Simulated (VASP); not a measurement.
A VASP calculation is set up with these files.

**POSCAR**
```
NbN
1
    0.0000000000     2.2389000000     2.2389000000
    2.2389000000     0.0000000000     2.2389000000
    2.2389000000     2.2389000000     0.0000000000
Nb N
1 1
Direct
  0.0000000000   0.0000000000   0.0000000000
  0.5000000000   0.5000000000   0.5000000000
```

### KPOINTS
```
Automatic mesh
0
Gamma
2 2 2
0 0 0
```

**INCAR**
```
SYSTEM = NbN
PREC = Accurate
ENCUT = 520
EDIFF = 1E-6
NELM = 25
ALGO = VeryFast
LREAL = .FALSE.
LASPH = .TRUE.
ISMEAR = 1
SIGMA = 0.1
GGA = PE
LMAXMIX = 4
LWAVE = .FALSE.
LCHARG = .FALSE.
ISIF = 2
HFSCREEN = 0.2
AEXX = 0.25
LHFCALC = .TRUE.
PRECFOCK = Fast
ISYM = 3
```

POTCAR, in this order: Nb_sv N (PBE.64 set). Program: vasp_std.

Output of the run:

**standard output**
```
 POSCAR found type information on POSCAR NbN
 POSCAR found :  2 types and       2 ions
 Reading from existing POTCAR
 Reading from existing POTCAR
 LDA part: xc-table for (Slater+PW92), standard interpolation
 POSCAR, INCAR and KPOINTS ok, starting setup
 WAVECAR not read
 entering main loop
       N       E                     dE             d eps       ncg     rms          rms(c)
RMM:   1    -0.504673823904E+03   -0.50467E+03   -0.82677E+03    39   0.129E+03
RMM:   2    -0.700425710962E+03   -0.19575E+03   -0.22126E+03    39   0.446E+02
RMM:   3    -0.716630069512E+03   -0.16204E+02   -0.45594E+02    39   0.364E+02
RMM:   4    -0.733973745739E+03   -0.17344E+02   -0.18211E+02    39   0.206E+02
RMM:   5    -0.740380898417E+03   -0.64072E+01   -0.75510E+01    39   0.131E+02
RMM:   6    -0.742963755457E+03   -0.25829E+01   -0.35418E+01    39   0.880E+01
RMM:   7    -0.744076693467E+03   -0.11129E+01   -0.18226E+01    39   0.634E+01
RMM:   8    -0.744564505323E+03   -0.48781E+00   -0.10861E+01    39   0.469E+01
RMM:   9    -0.745260759888E+03   -0.69625E+00   -0.11820E+01   134   0.384E+01
RMM:  10    -0.745350410424E+03   -0.89651E-01   -0.58536E+00   137   0.141E+01
RMM:  11    -0.745385995789E+03   -0.35585E-01   -0.32618E+00   141   0.116E+01
RMM:  12    -0.745459321466E+03   -0.73326E-01   -0.24905E+00   141   0.108E+01    0.111E+01
RMM:  13     0.773969126870E+02    0.82286E+03   -0.38765E+01   140   0.493E+01    0.935E+00
RMM:  14     0.749888208202E+02   -0.24081E+01   -0.30341E+00   126   0.184E+01    0.426E+00
RMM:  15     0.753817708825E+02    0.39295E+00   -0.18467E+00   125   0.108E+01    0.161E+00
RMM:  16     0.755210669624E+02    0.13930E+00   -0.14802E+00   133   0.925E+00    0.769E-01
RMM:  17     0.755747328140E+02    0.53666E-01   -0.12434E+00   138   0.849E+00    0.382E-01
RMM:  18     0.756006591311E+02    0.25926E-01   -0.11697E+00   140   0.806E+00    0.268E-01
RMM:  19     0.755819083345E+02   -0.18751E-01   -0.10984E+00   139   0.802E+00    0.271E-01
RMM:  20     0.755669855403E+02   -0.14923E-01   -0.10926E+00   143   0.796E+00    0.218E-01
RMM:  21     0.755592693870E+02   -0.77162E-02   -0.10030E+00   142   0.796E+00    0.167E-01
RMM:  22     0.755641417958E+02    0.48724E-02   -0.94958E-01   144   0.785E+00    0.128E-01
RMM:  23     0.755685325392E+02    0.43907E-02   -0.93512E-01   143   0.789E+00    0.928E-02
RMM:  24     0.755682074226E+02   -0.32512E-03   -0.90002E-01   146   0.782E+00    0.677E-02
RMM:  25     0.755748139448E+02    0.66065E-02   -0.92502E-01   145   0.784E+00

 -----------------------------------------------------------------------------
|                                                                             |
|           W    W    AA    RRRRR   N    N  II  N    N   GGGG   !!!           |
|           W    W   A  A   R    R  NN   N  II  NN   N  G    G  !!!           |
|           W    W  A    A  R    R  N N  N  II  N N  N  G       !!!           |
|           W WW W  AAAAAA  RRRRR   N  N N  II  N  N N  G  GGG   !            |
|           WW  WW  A    A  R   R   N   NN  II  N   NN  G    G                |
|           W    W  A    A  R    R  N    N  II  N    N   GGGG   !!!           |
|                                                                             |
|     The electronic self-consistency was not achieved in the given           |
|     number of steps (NELM). The forces and other quantities evaluated       |
|     might not be reliable so examine the results carefully. If you find     |
|     spurious results, we suggest increasing NELM, if you were close to      |
|     convergence or switching to a different ALGO or adjusting the           |
|     density mixing parameters otherwise.                                    |
|                                                                             |
 -----------------------------------------------------------------------------

   1 F= 0.75574814E+02 E0= 0.75578195E+02  d E =-.101420E-01
```

### OUTCAR
```
------------------------ aborting loop EDIFF was not reached (unconverged)  ----------------------------
  FORCE on cell =-STRESS in cart. coord.  units (eV):
  Direction    XX          YY          ZZ          XY          YZ          ZX
  --------------------------------------------------------------------------------------
  Total      -35.5792166    -35.5792166    -35.5792166      0.0000000      0.0000000     -0.0000000
  in kB    -2539.6442137  -2539.6442137  -2539.6442137      0.0000000      0.0000000     -0.0000000
  external PRESSURE =   -2539.6442137 kB  Pullay stress =       0.0000000 kB
  volume of cell :       22.45
      direct lattice vectors                 reciprocal lattice vectors
     0.000000000  2.238900000  2.238900000    -0.223323954  0.223323954  0.223323954
     2.238900000  0.000000000  2.238900000     0.223323954 -0.223323954  0.223323954
     2.238900000  2.238900000  0.000000000     0.223323954  0.223323954 -0.223323954
  FREE ENERGIE OF THE ION-ELECTRON SYSTEM (eV)
  ---------------------------------------------------
  free  energy   TOTEN  =        75.5748139448 eV

  energy  without entropy=       75.5849559357  energy(sigma->0) =       75.57819461

  exchange ACFDT corr.  =        -0.15789088  see jH, gK, PRB 81, 115126
```
(Selected blocks of OUTCAR.)

Read the log: what went wrong, and how is it fixed?

The cause: a hybrid functional was run with ALGO = VeryFast. Convergence was not reached. Against the sound run, the energy per atom (σ→0) rises by 50.229 eV/atom; the pressure drops by 229.53 GPa. To mend it, set ALGO = Normal.

The mended run (HSE06 screened hybrid, plane waves, VASP's PBE PAW potentials (set 64)) converges, and its OSZICAR ends with
```
   1 F= -.24880007E+02 E0= -.24880527E+02  d E =0.155917E-02
```

The compound is NbN in the rock salt structure, the cubic δ form, which competes with hexagonal ones. The cell was not relaxed at this level.
